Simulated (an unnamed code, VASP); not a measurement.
# ZrS2: VASP beside the unnamed code

Wanted: the spread between two codes on one cell, functional and k mesh. Of the first pair: The structure shown is the start of the unnamed-code relaxation below; VASP solves that cell, so the two are compared at the walk's first step.

Calculated with the unnamed code; plane waves, with VASP 6.6.1 beside it; PBE with D3(BJ).

**1. The structure**

Symmetry: P-3m1, No. 164, trigonal system. Conventional cell: a = 3.560 Å, b = 3.560 Å, c = 5.830 Å, α = 90.00°, β = 90.00°, γ = 120.00°. Nearest to S lie 3 Zr at 2.52 Å. Nearest to Zr lie 6 S at 2.52 Å. Farther neighbours and most contacts between anions are not listed.

Coordinates:

```cif
data_structure
_symmetry_space_group_name_H-M 'P-3m1'
_symmetry_Int_Tables_number 164
_cell_length_a 3.5600
_cell_length_b 3.5600
_cell_length_c 5.8300
_cell_angle_alpha 90.000
_cell_angle_beta 90.000
_cell_angle_gamma 120.000
_cell_volume 63.99
loop_
_atom_site_label
_atom_site_type_symbol
_atom_site_symmetry_multiplicity
_atom_site_Wyckoff_symbol
_atom_site_fract_x
_atom_site_fract_y
_atom_site_fract_z
_atom_site_occupancy
S1 S 2 d 0.33333 0.66667 0.75129 1
Zr1 Zr 1 a 0.00000 0.00000 0.00000 1
```

**2. The unnamed code: relaxation, PBE with D3(BJ)**

The unnamed code runs on its default PAW (the set named soft_2) files.

The two programs are compared at the cell with which this relaxation starts, whose forces are those of its first step.

File input.yaml:

```yaml
crystal:
  lattice:
    - [3.56, 0.0, 0.0]
    - [-1.78, 3.0830504375, 0.0]
    - [0.0, 0.0, 5.83]
  atoms:
    - { symbol: S, position: [0.3333333333, 0.6666666667, 0.0] }
    - { symbol: Zr, position: [0.0, 0.0, 0.2487135506] }
    - { symbol: S, position: [0.6666666667, 0.3333333333, 0.4974271012] }
kpoints:
  mp_grid: { grid: [8, 8, 4] }
scf:
  occupations: { method: fixed }
  max_iter: 120
hamiltonian:
  xc: pbe
  dispersion: d3bj
output: {}
relax:
  f_tol: 0.01
  max_steps: 40
  cell: { fix: [a, b, angles] }
```

Started as:

```console
$ dft run input.yaml --threads 4 --pin off --max-ram 10240MiB --backend cpu --events-out ev --progress --plain --runs-dir out
```

Numbers of over 12 decimals in the logs are rounded to 6 here.

The program printed:

```text
Engine: dft, x86_64-unknown-linux-gnu
Pseudopotentials: kind: paw
Pseudopotential: S, paw, valence charge 6, recommended cutoff 420 eV (normal), S.paw
Pseudopotential: Zr, paw, valence charge 12, recommended cutoff 420 eV (normal), Zr.paw
Functional definition: PBE
  parameter kappa = 0.804
  parameter beta = 0.066725
  exchange = pbe_x(kappa = kappa, mu = beta*pi^2/3)
  correlation = pbe_c(beta = beta)
Crystal: 3 atoms, lattice volume = 63.988 Å³
Basis set: ecut = 420 eV, 1237 PW (Γ), exchange–correlation on 48×48×80 points (8 copies of the dense FFT grid, shifted against one another)
Bands: 16, of which v1, the nominal top of the filled ones, is band 12 counted from 1 (11 counted from 0)
Symmetry: 12 space group operations
Space group: P-3m1 (ITA 164), of the structure as read, at distance tolerance 4.0e-5 Å
k-points: 35 of 256
Non-local potential: S, projectors of the file, l = 0: 2, l = 1: 2, l = 2: 2
Non-local potential: Zr, projectors of the file, l = 0: 3, l = 1: 2, l = 2: 2, l = 3: 2
PAW form: soft (Blöchl's): semilocal exchange-correlation on the pseudo side does not see the compensation charge
PAW one-centre angular grid: S, 110 points (default); XC on 64 Gauss nodes
PAW one-centre angular grid: Zr, 590 points (default); XC on 64 Gauss nodes
Initial density: superposition of atomic densities (neutral atoms: chi_scale 0, normalization atom), corrected by the library's trained network
Initial wavefunctions: pseudopotential atomic-orbital guess
Functional: x = pbe(κ = 0.804, μ = 0.219515), c = pbe(β = 0.066725)
SCF iter   1: F=—  HF=-5993.608355 eV  |F-HF|=—  |Δ(HF+E_count)|=         —  Δρ=1.38e-3  dr2=1.89e-3  ethr=1.77e-3  ⟨swp⟩=4.9  Hψ=2768  notcnv=0  defer=58
preconditioner: auto → Resta (q_TF=auto, 2.317 Å⁻¹)  ε∞=6.2  [insulator: Δε(μ)=0.754 eV  Ē_g=8.106 eV  n_scr=22 (ndim 8)  ℏωp=18.6 eV  f_vac=0.013  ε∞_Penn≈6.2]
SCF iter   2: F=—  HF=-5993.607072 eV  |F-HF|=—  |Δ(HF+E_count)|=   1.28e-3  Δρ=7.10e-4  dr2=3.87e-4  ethr=7.89e-6  ⟨swp⟩=2.3  Hψ=1240  notcnv=0  defer=70
SCF iter   3: F=—  HF=-5993.607284 eV  |F-HF|=—  |Δ(HF+E_count)|=   2.12e-4  Δρ=1.52e-4  dr2=1.23e-5  ethr=1.61e-6  ⟨swp⟩=2.0  Hψ=819  notcnv=0  defer=70
SCF iter   4: F=—  HF=-5993.607362 eV  |F-HF|=—  |Δ(HF+E_count)|=   7.77e-5  Δρ=4.16e-5  dr2=1.65e-6  ethr=5.14e-8  ⟨swp⟩=2.0  Hψ=828  notcnv=0
SCF iter   5: F=—  HF=-5993.607363 eV  |F-HF|=—  |Δ(HF+E_count)|=   1.01e-6  Δρ=1.01e-5  dr2=1.15e-7  ethr=6.89e-9  ⟨swp⟩=2.0  Hψ=782  notcnv=0
SCF iter   6: F=-5993.607363 eV  HF=-5993.607363 eV  |F-HF|=1.94e-9  |Δ(HF+E_count)|=   9.94e-8  Δρ=3.33e-6  dr2=1.43e-8  ethr=4.17e-10  ⟨swp⟩=4.0  Hψ=1820  notcnv=0
SCF 1 converged in 6 iterations: F = -5993.607363 eV  dr2 = 1.43e-8
  greatest PAW one-centre occupation: 0.995 electrons in one spin orbital (limit 2), on the Zr atom at site 1 (counted from 0), in its partial waves of l = 0
relax step   1: F+E_penalty+E_count = -5993.60736271 eV  Δ(F+E_penalty+E_count) = +0.000e0 eV  max|allowed force component| = 6.182e-1 eV/Å  Δτ_max = 0.0000 Å  P = +5.178 GPa  Ω = 63.988 Å³  fix = [a, b, alpha, beta, gamma]  reactions: a +6.043, b +6.043 GPa  (6 SCF iters, dr2 threshold 1.00e-7 eV, accepted)
[...]
relax step   2: F+E_penalty+E_count = -5993.60696019 eV  Δ(F+E_penalty+E_count) = +4.025e-4 eV  max|allowed force component| = 6.124e-1 eV/Å  Δτ_max = 0.1269 Å  P = -0.099 GPa  Ω = 62.474 Å³  energy of the carried Pulay correction = +1.862e-4 eV  fix = [a, b, alpha, beta, gamma]  (6 SCF iters, dr2 threshold 3.00e-7 eV, rejected (line search))
[...]
relax step   3: F+E_penalty+E_count = -5993.63773397 eV  Δ(F+E_penalty+E_count) = -3.037e-2 eV  max|allowed force component| = 1.884e-2 eV/Å  Δτ_max = 0.0631 Å  P = +2.306 GPa  Ω = 63.286 Å³  energy of the carried Pulay correction = +8.583e-5 eV  fix = [a, b, alpha, beta, gamma]  reactions: a +3.538, b +3.538 GPa  (9 SCF iters, accepted)
[...]
relax step   4: F+E_penalty+E_count = -5993.63777152 eV  Δ(F+E_penalty+E_count) = -3.756e-5 eV  max|allowed force component| = 7.281e-4 eV/Å  Δτ_max = 0.0006 Å  P = +2.409 GPa  Ω = 63.244 Å³  energy of the carried Pulay correction = +9.091e-5 eV  fix = [a, b, alpha, beta, gamma]  reactions: a +3.617, b +3.617 GPa  (4 SCF iters, dr2 threshold 6.23e-8 eV, accepted)
[...]
relax step   5: F+E_penalty+E_count = -5993.63768985 eV  Δ(F+E_penalty+E_count) = +8.167e-5 eV  max|allowed force component| = 6.725e-4 eV/Å  Δτ_max = 0.0000 Å  P = +2.407 GPa  Ω = 63.244 Å³  fix = [a, b, alpha, beta, gamma]  reactions: a +3.616, b +3.616 GPa  stress off target by 1.11e-2 GPa on what of the cell is left free  SCF on the basis re-selected at this cell (its energy is not comparable with the rows above)  (5 SCF iters)
basis re-selected at this cell: Δ(F+E_penalty+E_count) = +8.167e-5 eV, ΔP = -0.002 GPa vs the last step (what re-selecting the basis moved, of the pressure what is left beyond the Pulay correction that the steps carried, after the strain that the cell walked since its last selection, with what the two solves' SCF thresholds leave and, on support functions, any second-order correction that the steps lacked; it is no m [...]
SCF converged after 5 iterations
Free energy (F): -5993.637690 eV
Harris-Foulkes:  -5993.637690 eV  (|F-HF|=9.09e-13)
Internal energy: -5993.637690 eV  (E = F + TS)
E sigma→0 (E₀):  -5993.637690 eV
Fermi energy:    8.182412 eV
--- Per-component energies (eV) ---
  E_band       = -141.566296
  E_kinetic    = 549.391644
  E_local      = -1202.917463  (includes V_loc(G=0)·N_el)
  E_nonlocal   = 134.860976
  E_hartree    = 417.400401
  E_xc         = -357.862486
  E_vxc        = -368.332719  (∫ρ·V_xc dr)
  E_paw        = -4153.982017  (= ΣΔE_a)
  E_vpaw       = -89.369599  (= ΣTr[D̂ρ^β])
  E_aug_tail   = 0.000027  (compensation charges beyond the density's cutoff)
  E_ewald      = -1379.398187
  E_disp       = -1.130585  (pairwise vdW)
  E_smearing   = -0.000000  (= −TS)
  E_closure    = 0.000000  (closes the sum)
  Σ components = -5993.637690   (vs F -5993.637690, Δ=0.00e0)
--- Forces (eV/Å), atoms counted from 1 ---
  atom   1  S     -0.00000000    -0.00000000     0.00067250
  atom   2  Zr     0.00000000    -0.00000000     0.00000000
  atom   3  S     -0.00000000     0.00000000    -0.00067250
  max |Σ_I F_I| component: 3.70e-17 eV/Å
--- Stress (GPa, compression-positive) ---
        3.615631       0.000000       0.000000
        0.000000       3.615631      -0.000000
        0.000000      -0.000000      -0.011104
  P = ⅓ Tr σ = 2.4067 GPa (24.067 kbar)
--- Relaxed structure (4 steps of the walk, 3 accepted, 1 SCFs on fresh bases) ---
  F+E_penalty+E_count = -5993.63768985 eV   max|allowed force component| = 6.725e-4 eV/Å   (the final SCF, on the basis selected at the relaxed cell)
  cell:  # Å, volume = 63.2443 Å³
    - [3.560000, 0, 0]
    - [-1.780000, 3.083050, 0]
    - [0, 0, 5.762233]
  atoms:
    - { symbol: S, position: [0.333333, 0.666667, -0.010730] }
    - { symbol: Zr, position: [0, 0, 0.2487135506] }
    - { symbol: S, position: [0.666667, 0.333333, 0.508157] }
```

Elapsed: 1.9 s, on 4 threads of Intel Xeon Platinum 8488C (Sapphire Rapids), shared host; peak memory 0.45 GiB.

**3. VASP: single point, PBE with D3(BJ), start cell, pair 1**

The same cell, functional and mesh now go to VASP, with its own data sets.

Lines of VASP's logs that name or quote its potential files are left out.

File INCAR:

```
SYSTEM = ZrS2
PREC = Accurate
ENCUT = 400
EDIFF = 1E-06
NELM = 120
ISMEAR = 0
SIGMA = 0.01
LREAL = .FALSE.
ALGO = Normal
GGA = PE
IVDW = 12
NBANDS = 18
LASPH = .TRUE.
LORBIT = 11
LWAVE = .FALSE.
LCHARG = .FALSE.
ISIF = 2
GGA_COMPAT = .FALSE.
EFERMI = MIDGAP
```

File POSCAR:

```
ZrS2
1.0
    3.5600000000      0.0000000000      0.0000000000
   -1.7800000000      3.0830500000      0.0000000000
    0.0000000000      0.0000000000      5.8300000000
S Zr
2 1
Direct
    0.3333333874      0.6666667748      0.0000000000
    0.6666666126      0.3333332252      0.4974271012
    0.0000000000      0.0000000000      0.2487135506
```

File KPOINTS:

```
Automatic mesh
0
Gamma
8 8 4
0 0 0
```

The projector-augmented-wave data sets are S and Zr_sv (PBE family, release 64).

Started as:

```console
$ mpirun -np 1 vasp_std
```

The program printed:

```text
[banner, memory and clock lines left out]
running    1 mpi-ranks, on    1 nodes
 distrk:  each k-point on    1 cores,    1 groups
 distr:  one band on    1 cores,    1 groups

 POSCAR found type information on POSCAR S Zr
 POSCAR found :  2 types and       3 ions
 LDA part: xc-table for (Slater+PW92), standard interpolation
 POSCAR, INCAR and KPOINTS ok, starting setup
 FFT: planning ... GRIDC
 FFT: planning ... GRID_SOFT
 FFT: planning ... GRID
 WAVECAR not read
 entering main loop
       N       E                     dE             d eps       ncg     rms          rms(c)
DAV:   1     0.145375394131E+03    0.14538E+03   -0.10684E+04  1260   0.101E+03
DAV:   2    -0.127930701095E+02   -0.15817E+03   -0.15454E+03  1608   0.278E+02
DAV:   3    -0.229013578000E+02   -0.10108E+02   -0.10075E+02  2168   0.586E+01
DAV:   4    -0.231453098006E+02   -0.24395E+00   -0.24377E+00  1764   0.869E+00
DAV:   5    -0.231539833387E+02   -0.86735E-02   -0.86722E-02  1942   0.126E+00    0.183E+01
DAV:   6    -0.213361379169E+02    0.18178E+01   -0.58531E+00  1398   0.141E+01    0.882E+00
DAV:   7    -0.212714303126E+02    0.64708E-01   -0.63869E-01  1948   0.437E+00    0.403E+00
DAV:   8    -0.212800787758E+02   -0.86485E-02   -0.73682E-02  1480   0.172E+00    0.912E-01
DAV:   9    -0.212797331304E+02    0.34565E-03   -0.10105E-02  1544   0.659E-01    0.466E-01
DAV:  10    -0.212799671840E+02   -0.23405E-03   -0.20539E-03  1630   0.320E-01    0.257E-01
DAV:  11    -0.212799114882E+02    0.55696E-04   -0.17180E-04  1586   0.102E-01    0.497E-02
DAV:  12    -0.212799369882E+02   -0.25500E-04   -0.74548E-05  1402   0.555E-02    0.284E-02
DAV:  13    -0.212799357925E+02    0.11957E-05   -0.46289E-06  1570   0.120E-02    0.116E-02
DAV:  14    -0.212799360306E+02   -0.23811E-06   -0.12566E-06  1238   0.603E-03
   1 F= -.22393917E+02 E0= -.22393917E+02  d E =0.000000E+00
```

Hardware: 1 MPI rank of AMD EPYC 9R14 (Zen 4), shared host.

Parts of OUTCAR (step 3):

```text
ion  position               nearest neighbor table
   1  0.333  0.667  0.000-   3 2.52   3 2.52   3 2.52
   2  0.667  0.333  0.497-   3 2.52   3 2.52   3 2.52
   3  0.000  0.000  0.249-   2 2.52   1 2.52   2 2.52   1 2.52   2 2.52   1 2.52

  LATTYP: Found a hexagonal cell.
 ALAT       =     3.5600000000
 C/A-ratio  =     1.6376404494

 Subroutine GETGRP returns: Found 12 space group operations
 (whereof  6 operations were pure point group operations)

The static configuration has the point symmetry C_3v.
 The point group associated with its full space group is D_3d.

 Found     35 irreducible k-points:

   k-points           NKPTS =     35   k-points in BZ     NKDIM =     35   number of bands    NBANDS=     18

   dimension x,y,z NGX =    24 NGY =   24 NGZ =   40
   dimension x,y,z NGXF=    48 NGYF=   48 NGZF=   80

   ENCUT  =  400.0 eV  29.40 Ry    5.42 a.u.   5.81  5.81  9.51*2*pi/ulx,y,z

   NELECT =      24.0000    total number of electrons

 k-points in reciprocal lattice and weights: Automatic mesh
   0.00000000  0.00000000  0.00000000       0.004
   0.12500000  0.00000000  0.00000000       0.023
   0.25000000  0.00000000  0.00000000       0.023
   0.37500000  0.00000000  0.00000000       0.023
   0.50000000  0.00000000  0.00000000       0.012
   0.12500000  0.12500000  0.00000000       0.023
   0.25000000  0.12500000  0.00000000       0.047
   0.37500000  0.12500000  0.00000000       0.047
   0.25000000  0.25000000  0.00000000       0.023
[...]
0.25000000  0.25000000  0.50000000       0.023
   0.37500000  0.25000000  0.50000000       0.023

 average (electrostatic) potential at core
       1 -85.2564       2 -85.2564       3 -78.3566

 E-fermi :   5.6565

 k-point     1 :       0.0000    0.0000    0.0000
  band No.  band energies     occupation
    ...
      8       2.4231      2.00000
      9       2.4231      2.00000
     10       5.2570      2.00000
     11       5.2773      2.00000
     12       5.2773      2.00000
     13       6.9213      0.00000
     14       6.9213      0.00000
     15       7.5717      0.00000
     16      10.3831      0.00000
     17      10.3831      0.00000
    ...

 k-point     2 :       0.1250    0.0000    0.0000
  band No.  band energies     occupation
    ...
      8       2.2308      2.00000
      9       2.5258      2.00000
     10       4.2399      2.00000
     11       4.8230      2.00000
     12       5.2755      2.00000
     13       6.9747      0.00000
     14       7.4500      0.00000
     15       7.7892      0.00000
     16      10.0439      0.00000
     17      10.3663      0.00000
    ...

 k-point     3 :       0.2500    0.0000    0.0000
  band No.  band energies     occupation
    ...
      8       2.0344      2.00000
      9       2.6365      2.00000
     10       2.7083      2.00000
     11       4.2738      2.00000
     12       4.7710      2.00000
     13       6.6795      0.00000
     14       8.1599      0.00000
     15       8.3711      0.00000
     16      10.5213      0.00000
     17      10.6180      0.00000
    ...

 Edisp (eV)   -1.11398

  Total       2.38156     2.38156     1.36599     0.00000     0.00000     0.00000
  in kB      59.63113    59.63111    34.20252     0.00000     0.00000     0.00000
  external pressure =       51.15 kB  Pullay stress =        0.00 kB

  energy-cutoff  :      400.00
  volume of cell :       63.99
      direct lattice vectors                 reciprocal lattice vectors
     3.560000000  0.000000000  0.000000000     0.280898876  0.162177065  0.000000000
    -1.780000000  3.083050000  0.000000000     0.000000000  0.324354130  0.000000000
     0.000000000  0.000000000  5.830000000     0.000000000  0.000000000  0.171526587

 POSITION                                       TOTAL-FORCE (eV/Angst)
 -----------------------------------------------------------------------------------
      0.00000      2.05537      0.00000         0.000000     -0.000000     -0.627802
      1.78000      1.02768      2.90000         0.000000      0.000000      0.627802
      0.00000      0.00000      1.45000        -0.000000     -0.000000     -0.000000
 -----------------------------------------------------------------------------------
    total drift:                                0.000000      0.000000      0.000002

  FREE ENERGIE OF THE ION-ELECTRON SYSTEM (eV)
  ---------------------------------------------------
  free  energy   TOTEN  =       -22.3939174878 eV

  energy  without entropy=      -22.3939174878  energy(sigma->0) =      -22.39391749

 total charge
# of ion       s       p       d       tot
------------------------------------------
    1        1.348   2.435   0.000   3.783
    2        1.348   2.435   0.000   3.783
    3        2.181   6.038   1.521   9.740
--------------------------------------------------
tot          4.877  10.908   1.521  17.306

[... 3 further parts left out ...]
```

The run ends at a pressure of 5.12 GPa, with forces up to 0.63 eV/Å.

**4. Differences**

Known differences besides the potentials themselves: fixed occupations in the unnamed code, narrow Gaussian smearing in VASP; the cutoff is 420 eV in the unnamed code and 400 eV in VASP. Total energies have different zeros and are not compared.

Forces (eV/Å; atoms numbered as in POSCAR):

```tsv
atom	unnamed code x, y, z	VASP x, y, z
S1	0.000, 0.000, -0.618	0.000, 0.000, -0.628
S2	0.000, 0.000, 0.618	0.000, 0.000, 0.628
Zr3	0.000, 0.000, 0.000	0.000, 0.000, 0.000
```

The forces differ by 4.5 meV/Å r.m.s., which is 1.5 % of the r.m.s. force of 0.296 eV/Å (both taken over all components).

**5. The unnamed code: relaxation, PBE with D3(BJ)**

This run makes the geometry at which the two programs are then compared. The cell compared in this pair holds 63.24 Å³, against 63.99 Å³ for the pair before.

The structure compared here is the end of the unnamed-code relaxation.

This is the run of step 2 again, met here at its other cell.

**6. VASP: single point, PBE with D3(BJ), cell relaxed in part, pair 2**

The same cell, functional and mesh now go to VASP, with its own data sets.

INCAR: that of step 3 with these lines changed.

```diff
@@ -2,3 +2,3 @@
 PREC = Accurate
-ENCUT = 400
+ENCUT = 500
 EDIFF = 1E-06
```

File POSCAR:

```
ZrS2
1.0
    3.5600000000      0.0000000000      0.0000000000
   -1.7800000000      3.0830504375      0.0000000000
    0.0000000000      0.0000000000      5.7622325159
S Zr
2 1
Direct
    0.3333333333      0.6666666667      0.9892696638
    0.6666666667      0.3333333333      0.5081574374
    0.0000000000      0.0000000000      0.2487135506
```

KPOINTS is that of step 3.

Started as:

```console
$ mpirun -np 1 vasp_std
```

The program printed:

```text
[... set-up lines as in an earlier step ...]
 entering main loop
       N       E                     dE             d eps       ncg     rms          rms(c)
DAV:   1     0.165654993625E+03    0.16565E+03   -0.11989E+04  1260   0.120E+03
DAV:   2    -0.117108544021E+02   -0.17737E+03   -0.17403E+03  1598   0.301E+02
DAV:   3    -0.228974268812E+02   -0.11187E+02   -0.11149E+02  2152   0.644E+01
DAV:   4    -0.231839442839E+02   -0.28652E+00   -0.28629E+00  1728   0.979E+00
[...]
DAV:  12    -0.212956808937E+02   -0.26537E-04   -0.66996E-05  1444   0.588E-02    0.287E-02
DAV:  13    -0.212956789261E+02    0.19676E-05   -0.45241E-06  1542   0.126E-02    0.118E-02
DAV:  14    -0.212956790859E+02   -0.15980E-06   -0.56795E-07   880   0.485E-03
   1 F= -.22425976E+02 E0= -.22425976E+02  d E =0.000000E+00
```

Parts of OUTCAR (step 6):

```text
 Edisp (eV)   -1.13030

  Total       1.40882     1.40882    -0.00446     0.00000     0.00000     0.00000
  in kB      35.68984    35.68984    -0.11298     0.00000     0.00000     0.00000
  external pressure =       23.76 kB  Pullay stress =        0.00 kB

 POSITION                                       TOTAL-FORCE (eV/Angst)
 -----------------------------------------------------------------------------------
     -0.00000      2.05537      5.70040        -0.000000     -0.000000     -0.005345
      1.78000      1.02768      2.92812         0.000000      0.000000      0.005345
      0.00000      0.00000      1.43315         0.000000     -0.000000      0.000000
 -----------------------------------------------------------------------------------
    total drift:                               -0.000000      0.000000      0.000002

  FREE ENERGIE OF THE ION-ELECTRON SYSTEM (eV)
  ---------------------------------------------------
  free  energy   TOTEN  =       -22.4259757821 eV

  energy  without entropy=      -22.4259757821  energy(sigma->0) =      -22.42597578

[... 1 part as in an earlier step ...]

[... 2 further parts left out ...]
[key lines of the parts left out:]
E-fermi :   5.8321
```

The run ends at a pressure of 2.38 GPa, with forces up to 0.0053 eV/Å.

**7. Side by side**

What differs besides the data sets and the points named for the pairs above, as far as they apply: the cutoff is 420 eV in the unnamed code and 500 eV in VASP; the unnamed code's pressure holds a Pulay correction, VASP's none. Total energies have different zeros and are not compared.

The two programs side by side:

```tsv
quantity	unnamed code	VASP	difference
pressure (GPa)	2.41	2.38	+0.03
gap on the k mesh (eV)	0.527	0.532	-0.004
```

The largest component of a force difference here is 6 meV/Å. A gap on the mesh is an upper bound, since the band edges may lie between its points.

**8. Results**

| Item | Value |
| --- | --- |
| r.m.s. force difference (single point, PBE with D3(BJ), start cell, pair 1) | 1.5 % of the r.m.s. force |
| difference in gap on the k mesh (single point, PBE with D3(BJ), cell relaxed in part, pair 2) | -0.0044 eV |

What this shows: The r.m.s. force difference is 1.5 % of the r.m.s. force (single point, PBE with D3(BJ), start cell, pair 1), within the 3 % picked in this series as the mark of a large difference. Such differences can come from data sets, numerical settings and the points named under the comparisons, not from the functional's error against experiment.

[Lines on the potential files, build, host, timing and source positions are cut from VASP's logs without a mark.]

[Logs are printed without paths, hosts, clocks, repeated set-up lines and the standing remarks that a program may print on its own settings, such as how far it seeks lower states.]

[Hosts, paths, dates, database ids (printed as entryN), source tags and the programs' standing remarks are cut or masked in the printed files.]

[VASP runs that did not converge can be left out without a line of their own.]
